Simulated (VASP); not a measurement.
# Cs2PdCl4 (P4/mmm) in VASP: single point with r2SCAN

Aim: the single point of Cs2PdCl4 with r2SCAN.

Everything below comes from runs of VASP 6.6.1. Logs are shortened: lines on timing, memory, paths and dates and some standing lists are left out, and cuts for length are marked.

## Step 1: The cell of the first run

Symmetry: P4/mmm, No. 123, tetragonal system. The conventional cell has a = 7.208 Å, b = 7.208 Å, c = 4.185 Å, α = 90.00°, β = 90.00°, γ = 90.00°. Within 3.1 Å of Cl (site symmetry m2m) lie 1 Pd at 2.37 Å. Within 4.3 Å of Cs (site symmetry mmm) lie 8 Cl at 3.30 Å and 4 Pd at 4.17 Å and 2 Cs at 4.19 Å. Pd (site symmetry 4/mmm) has 4 Cl at 2.37 Å within 3.1 Å.

## Step 2: Single point, r2SCAN

Input file POSCAR:

```
Cs2PdCl4
1.0
    7.2076520000      0.0000000000      0.0000000000
    0.0000000000      7.2076520000      0.0000000000
    0.0000000000      0.0000000000      4.1852370000
Cl Cs Pd
4 2 1
Direct
    0.2321400000      0.2321400000      0.0000000000
    0.7678600000      0.2321400000      0.0000000000
    0.7678600000      0.7678600000      0.0000000000
    0.2321400000      0.7678600000      0.0000000000
    0.0000000000      0.5000000000      0.5000000000
    0.5000000000      0.0000000000      0.5000000000
    0.0000000000      0.0000000000      0.0000000000
```

Input file INCAR.step1:

```
SYSTEM = Cs2PdCl4
PREC = Accurate
ENCUT = 520
ISMEAR = -1
SIGMA = 0.1
LREAL = .FALSE.
LASPH = .TRUE.
NELM = 80
NBANDS = 37
GGA = PE
ALGO = Normal
EDIFF = 1E-4
LWAVE = .TRUE.
LCHARG = .FALSE.
```

Input file INCAR.step2:

```
SYSTEM = Cs2PdCl4
PREC = Accurate
ENCUT = 520
EDIFF = 1E-6
ISMEAR = -1
SIGMA = 0.1
LREAL = .FALSE.
LASPH = .TRUE.
NELM = 80
ALGO = Normal
ISIF = 2
LWAVE = .FALSE.
LCHARG = .FALSE.
METAGGA = R2SCAN
LMIXTAU = .TRUE.
NBANDS = 37
ISTART = 1
```

Input file KPOINTS:

```
Automatic mesh
0
G
  4 4 6
  0 0 0
```

Potentials or basis: VASP PAW PBE potentials, release 64 (Cl, Cs_sv, Pd).

The run is started by

```sh
$ cat potpaw_PBE.64/Cl/POTCAR potpaw_PBE.64/Cs_sv/POTCAR potpaw_PBE.64/Pd/POTCAR > POTCAR
$ cp INCAR.step1 INCAR
$ mpirun -np 1 vasp_std > vasp.out
$ cp INCAR.step2 INCAR
$ mpirun -np 1 vasp_std > vasp.out
```

OUTCAR:

```text
SYSTEM = Cs2PdCl4
   PREC = Accurate
   ENCUT = 520
   EDIFF = 1E-6
   ISMEAR = -1
   LREAL = .FALSE.
   LASPH = .TRUE.
   NELM = 80
   ISIF = 2
   METAGGA = R2SCAN
   ISTART = 1

 ion  position               nearest neighbor table
   1  0.232  0.232  0.000-   7 2.37
   2  0.768  0.232  0.000-   7 2.37
   3  0.768  0.768  0.000-   7 2.37
   4  0.232  0.768  0.000-   7 2.37
   5  0.000  0.500  0.500-
   6  0.500  0.000  0.500-
   7  0.000  0.000  0.000-   1 2.37   2 2.37   3 2.37   4 2.37

  LATTYP: Found a simple tetragonal cell.
 ALAT       =     7.2076520000
 C/A-ratio  =     0.5806657980

  Lattice vectors:

 A1 = (   7.2076520000,   0.0000000000,   0.0000000000)
 A2 = (   0.0000000000,   7.2076520000,   0.0000000000)
 A3 = (   0.0000000000,   0.0000000000,   4.1852370000)

Analysis of symmetry for initial positions (statically):
=====================================================================
 Subroutine PRICEL returns:
 Original cell was already a primitive cell.

 Routine SETGRP: Setting up the symmetry group for a
 simple tetragonal supercell.

 Subroutine GETGRP returns: Found 16 space group operations
 (whereof 16 operations were pure point group operations)
 out of a pool of 16 trial point group operations.

The static configuration has the point symmetry D_4h.

Analysis of symmetry for dynamics (positions and initial velocities):
=====================================================================
 Subroutine PRICEL returns:
 Original cell was already a primitive cell.

 Routine SETGRP: Setting up the symmetry group for a
 simple tetragonal supercell.

 Subroutine GETGRP returns: Found 16 space group operations
 (whereof 16 operations were pure point group operations)
 out of a pool of 16 trial point group operations.

The dynamic configuration has the point symmetry D_4h.

 Subroutine INISYM returns: Found 16 space group operations
 (whereof 16 operations are pure point group operations),
 and found     1 'primitive' translations

----------------------------------------------------------------------------------------

                                     Primitive cell

  volume of cell :     217.4241

  direct lattice vectors                    reciprocal lattice vectors
     7.207652000  0.000000000  0.000000000     0.138741438  0.000000000  0.000000000
     0.000000000  7.207652000  0.000000000     0.000000000  0.138741438  0.000000000
     0.000000000  0.000000000  4.185237000     0.000000000  0.000000000  0.238935095

  length of vectors
     7.207652000  7.207652000  4.185237000     0.138741438  0.138741438  0.238935095

  position of ions in fractional coordinates (direct lattice)
     0.232140000  0.232140000  0.000000000
     0.767860000  0.232140000  0.000000000
     0.767860000  0.767860000  0.000000000
     0.232140000  0.767860000  0.000000000
     0.000000000  0.500000000  0.500000000
     0.500000000  0.000000000  0.500000000
     0.000000000  0.000000000  0.000000000

  ion indices of the primitive-cell ions
   primitive index   ion index
                 1           1
                 2           2
                 3           3
                 4           4
                 5           5
                 6           6
                 7           7

----------------------------------------------------------------------------------------

 KPOINTS: Automatic mesh

Automatic generation of k-mesh.
 Grid dimensions read from file:
 generate k-points for:    4    4    6

 Generating k-lattice:

  Cartesian coordinates                     Fractional coordinates (reciprocal lattice)
     0.034685359  0.000000000  0.000000000     0.250000000  0.000000000  0.000000000
     0.000000000  0.034685359  0.000000000     0.000000000  0.250000000  0.000000000
     0.000000000  0.000000000  0.039822516     0.000000000  0.000000000  0.166666667

  Length of vectors
     0.034685359  0.034685359  0.039822516

  Shift w.r.t. Gamma in fractional coordinates (k-lattice)
     0.000000000  0.000000000  0.000000000

 Subroutine IBZKPT returns following result:
 ===========================================

 Found     24 irreducible k-points:

 Following reciprocal coordinates:
            Coordinates               Weight
  0.000000  0.000000  0.000000      1.000000
  0.250000  0.000000  0.000000      4.000000
  0.500000  0.000000  0.000000      2.000000
  0.250000  0.250000  0.000000      4.000000
  0.500000  0.250000  0.000000      4.000000
  0.500000  0.500000  0.000000      1.000000
[... 16 lines left out ...]
  0.500000  0.250000  0.500000      4.000000
  0.500000  0.500000  0.500000      1.000000
   k-points           NKPTS =     24   k-points in BZ     NKDIM =     24   number of bands    NBANDS=     37
   number of dos      NEDOS =    301   number of ions     NIONS =      7
   total plane-waves  NPLWV =  93312
   dimension x,y,z NGX =    54 NGY =   54 NGZ =   32
   dimension x,y,z NGXF=   108 NGYF=  108 NGZF=   64
   ions per type =               4   2   1
   NGX,Y,Z   is equivalent  to a cutoff of  12.46, 12.46, 12.71 a.u.
   NGXF,Y,Z  is equivalent  to a cutoff of  24.91, 24.91, 25.42 a.u.
 SYSTEM =  Cs2PdCl4
   PREC   = accura    normal or accurate (medium, high low for compatibility)
   ISTART =      1    job   : 0-new  1-cont  2-samecut
   ICHARG =      0    charge: 1-file 2-atom 10-const
   ISPIN  =      1    spin polarized calculation?
   LNONCOLLINEAR =      F non collinear calculations
   LSORBIT =      F    spin-orbit coupling
   LASPH  =      T    aspherical Exc in radial PAW
   ENCUT  =  520.0 eV  38.22 Ry    6.18 a.u.  13.40 13.40  7.78*2*pi/ulx,y,z
   NELM   =     80;   NELMIN=  2; NELMDL=  0     # of ELM steps
   EDIFF  = 0.1E-05   stopping-criterion for ELM
   LREAL  =      F    real-space projection
   EDIFFG = 0.1E-04   stopping-criterion for IOM
   NSW    =      0    number of steps for IOM
   IBRION =     -1    ionic relax: 0-MD 1-quasi-New 2-CG
   NFREE  =      0    steps in history (QN), initial steepest desc. (CG)
   ISIF   =      2    stress and relaxation
   ISYM   =      2    0-nonsym 1-usesym 2-fastsym
   POTIM  = 0.5000    time-step for ionic-motion
   TEBEG  =    0.0;   TEEND  =   0.0 temperature during run
   PSTRESS=    0.0 pullay stress
   NELECT =      56.0000    total number of electrons
   NUPDOWN=      -1.0000    fix difference up-down
   EMIN   =  10.00;   EMAX   =-10.00  energy-range for DOS
   EFERMI =   0.00;   METHOD = LEGACY
   ISMEAR =    -1;   SIGMA  =   0.10  broadening in eV -4-tet -1-fermi 0-gaus
   EFERMI_NEDOS =   21; number of points for ismear=-14 and -15
   IALGO  =     38    algorithm
   IMIX   =      4    mixing-type and parameters
     AMIX     =   0.40;   BMIX     =  1.00
     AMIX_MAG =   1.60;   BMIX_MAG =  1.00
  volume/ion in A,a.u.               =      31.06       209.61
  Fermi-wavevector in a.u.,A,eV,Ry     =   1.041602  1.968342 14.761420  1.084934
  Thomas-Fermi vector in A             =   2.176230
   LORBIT       =      0    0 simple, 1 ext, 2 COOP (PROOUT), +10 PAW based schemes
   METAGGA = R2SCAN    functional components
   LHFCALC =     F    Hartree Fock is set to
   AEXX    =    0.0000 exact exchange contribution
   IVDW    =     0    specifies the selected vdW correction
   LEPSILON=     F    determine dielectric tensor
   LRPA    =     F    only Hartree local field effects (RPA)
 non-spin polarized calculation
  energy-cutoff  :      520.00
  volume of cell :      217.42
 maximum number of plane-waves:      5897
 NGX is ok and might be reduce to    54
   NGX = 27   NGY = 27   NGZ = 15

 number of electron      55.9999983 magnetization

 Free energy of the ion-electron system (eV)
  ---------------------------------------------------
  ext. energy  EPLUGINS =         0.00000000
  ---------------------------------------------------
  free energy    TOTEN  =      -108.07081269 eV

  energy without entropy =     -108.07044194  energy(sigma->0) =     -108.07062731

 E-fermi :   1.0642     XC(G=0):  -8.6388

 val. band max:        0.1912011960   @ k =   0.5000   0.5000   0.5000
 cond. band min:       1.7585604941   @ k =   0.5000   0.5000   0.0000
 fundamental gap:      1.5673592982
 Fermi energy:         1.0641709443

 k-point     1 :       0.0000    0.0000    0.0000
  band No.  band energies     occupation
      1     -19.5380      2.00000
      2     -19.4834      2.00000
      3     -14.4720      2.00000
      4     -14.2448      2.00000
      5     -14.2448      2.00000
      6     -14.0859      2.00000
[... 29 lines left out ...]
     36       8.6972      0.00000
     37       8.9918      0.00000

 k-point     2 :       0.2500    0.0000    0.0000
  band No.  band energies     occupation
      1     -19.5299      2.00000
      2     -19.4912      2.00000
      3     -14.4931      2.00000
      4     -14.2246      2.00000
      5     -14.2228      2.00000
      6     -14.1096      2.00000
[... 29 lines left out ...]
     36       8.5023      0.00000
     37       8.7935      0.00000

 k-point     3 :       0.5000    0.0000    0.0000
  band No.  band energies     occupation
      1     -19.5108      2.00000
      2     -19.5098      2.00000
      3     -14.5115      2.00000
      4     -14.2071      2.00000
      5     -14.1774      2.00000
      6     -14.1566      2.00000
[... 29 lines left out ...]
     36       8.3236      0.00000
     37       8.3762      0.00000

 k-point     4 :       0.2500    0.2500    0.0000
  band No.  band energies     occupation
      1     -19.5239      2.00000
      2     -19.4966      2.00000
      3     -14.5146      2.00000
      4     -14.2252      2.00000
      5     -14.1909      2.00000
      6     -14.1210      2.00000
[... 29 lines left out ...]
     36       8.5281      0.00000
     37       8.5572      0.00000
[... 683 lines left out ...]
      1     -19.4219      2.00000
      2     -19.4127      2.00000
      3     -14.5348      2.00000
      4     -14.1715      2.00000
      5     -14.1646      2.00000
      6     -14.0686      2.00000
[... 29 lines left out ...]
     36       9.2972      0.00000
     37       9.4093      0.00000

 k-point    23 :       0.5000    0.2500    0.5000
  band No.  band energies     occupation
      1     -19.4173      2.00000
      2     -19.4173      2.00000
      3     -14.4922      2.00000
      4     -14.2167      2.00000
      5     -14.1335      2.00000
      6     -14.1052      2.00000
[... 29 lines left out ...]
     36       8.8578      0.00000
     37       9.3619      0.00000

 k-point    24 :       0.5000    0.5000    0.5000
  band No.  band energies     occupation
      1     -19.4172      2.00000
      2     -19.4172      2.00000
      3     -14.4490      2.00000
      4     -14.1833      2.00000
      5     -14.1833      2.00000
      6     -14.1399      2.00000
[... 29 lines left out ...]
     36       8.8169      0.00000
     37       9.3243      0.00000

------------------------ aborting loop because EDIFF is reached ----------------------------------------

  FORCE on cell =-STRESS in cart. coord.  units (eV):
  Direction    XX          YY          ZZ          XY          YZ          ZX
  --------------------------------------------------------------------------------------
  -------------------------------------------------------------------------------------
  Total        2.4021422      2.4021422      6.4735455      0.0000000      0.0000000     -0.0000000
  in kB       17.7011555     17.7011555     47.7029362      0.0000000      0.0000000     -0.0000000
  external PRESSURE =      27.7017491 kB  Pullay stress =       0.0000000 kB

 VOLUME and BASIS-vectors are now :
 -----------------------------------------------------------------------------
  energy-cutoff  :      520.00
  volume of cell :      217.42
      direct lattice vectors                 reciprocal lattice vectors
     7.207652000  0.000000000  0.000000000     0.138741438  0.000000000  0.000000000
     0.000000000  7.207652000  0.000000000     0.000000000  0.138741438  0.000000000
     0.000000000  0.000000000  4.185237000     0.000000000  0.000000000  0.238935095

 POSITION                                       TOTAL-FORCE (eV/Angst)
 -----------------------------------------------------------------------------------
      1.67318      1.67318      0.00000        -0.394724     -0.394724     -0.000000
      5.53447      1.67318      0.00000         0.394724     -0.394724     -0.000000
      5.53447      5.53447      0.00000         0.394724      0.394724     -0.000000
      1.67318      5.53447      0.00000        -0.394724      0.394724      0.000000
      0.00000      3.60383      2.09262        -0.000000      0.000000     -0.000000
      3.60383      0.00000      2.09262        -0.000000      0.000000     -0.000000
      0.00000      0.00000      0.00000        -0.000000      0.000000     -0.000000
 -----------------------------------------------------------------------------------
    total drift:                                0.000000     -0.000000      0.000000

  FREE ENERGIE OF THE ION-ELECTRON SYSTEM (eV)
  ---------------------------------------------------
  free  energy   TOTEN  =      -108.0708126940 eV

  energy  without entropy=     -108.0704419357  energy(sigma->0) =     -108.07062731
```

Run time: 6.9 min. Hardware: 1 thread of Intel Xeon Platinum 8375C at 2.90GHz (Ice Lake), shared host; peak memory 0.44 GiB.

What came out:

```yaml
Free_energy: -108.0708 eV
Pressure: 2.8 GPa
Largest_force: 0.558 eV/Å
Band_gap_on_the_k_mesh: 1.57 eV (least direct gap 1.63 eV)
```

Forces on the atoms (eV/Å):
```
Cl  -0.395 -0.395  0.000
Cl   0.395 -0.395  0.000
Cl   0.395  0.395  0.000
Cl  -0.395  0.395  0.000
Cs   0.000  0.000  0.000
Cs   0.000  0.000  0.000
Pd   0.000  0.000  0.000
```

Levels at points of the mesh, in eV from the valence-band top:
| k point | band 24 | band 25 | band 26 | band 27 | band 28 | band 29 | band 30 | band 31 | band 32 | band 33 |
| --- | --- | --- | --- | --- | --- | --- | --- | --- | --- | --- |
| (0.00, 0.00, 0.00) | -1.04 | -0.77 | -0.74 | -0.18 | -0.18 | 2.16 | 4.59 | 6.12 | 7.28 | 7.41 |
| (0.50, 0.00, 0.00) | -1.02 | -0.71 | -0.49 | -0.13 | -0.12 | 1.93 | 5.66 | 5.95 | 7.05 | 7.21 |
| (0.50, 0.50, 0.00) | -0.96 | -0.65 | -0.16 | -0.07 | -0.07 | 1.57 | 6.32 | 6.32 | 6.42 | 7.36 |
| (0.00, 0.00, 0.50) | -0.92 | -0.18 | -0.14 | -0.14 | -0.06 | 2.19 | 4.60 | 7.03 | 7.21 | 7.70 |
| (0.50, 0.00, 0.50) | -1.32 | -0.37 | -0.29 | -0.27 | -0.01 | 1.96 | 5.17 | 6.78 | 8.03 | 8.03 |
| (0.50, 0.50, 0.50) | -1.15 | -0.49 | -0.38 | -0.38 | 0.00 | 1.63 | 5.62 | 7.75 | 7.75 | 7.90 |

Caveat: the PAW data sets were made with another functional, which shifts forces and pressure a little; spin-orbit coupling is left out, which moves the levels of the heavy elements.
